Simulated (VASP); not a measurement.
A run of VASP 6.6.1:

Contents of INCAR:

```
ALGO = Normal
EDIFF = 1E-7
ENCUT = 520
GGA = PE
ISIF = 2
ISMEAR = 0
LASPH = True
LCHARG = False
LREAL = False
LWAVE = False
NBANDS = 20
NELM = 60
PREC = Accurate
SIGMA = 0.1
```

File KPOINTS:

```
k-points
0
Gamma
  6 6 6
```

File POSCAR:

```
Li5Os
1.0
    4.7607693300      0.0000000000      0.0000000000
   -2.3803846600      4.1229471800      0.0000000000
    0.0000000000      0.0000000000      3.6161271500
Li Os
5 1
Direct
    0.0000000000      0.5000000000      0.5000000000
    0.3333333300      0.6666666700      0.0000000000
    0.6666666700      0.3333333300      0.0000000000
    0.5000000000      0.0000000000      0.5000000000
    0.5000000000      0.5000000000      0.5000000000
    0.0000000000      0.0000000000      0.0000000000
```

Potentials or basis: VASP PAW PBE potentials, release 64 (Li_sv, Os).

Run with:

```console
$ cat potpaw_PBE.64/Li_sv/POTCAR potpaw_PBE.64/Os/POTCAR > POTCAR
$ mpirun -np 1 vasp_std > vasp.out
```

Hardware: 1 thread of AMD EPYC 9R45 (Zen 5), on a shared host.

Task: Estimate the wall time of this run.

Result: It took 29 s on 1 thread of AMD EPYC 9R45 (Zen 5) (shared host), peak memory 0.16 GiB. Counts: scf iterations 17, k points 28.
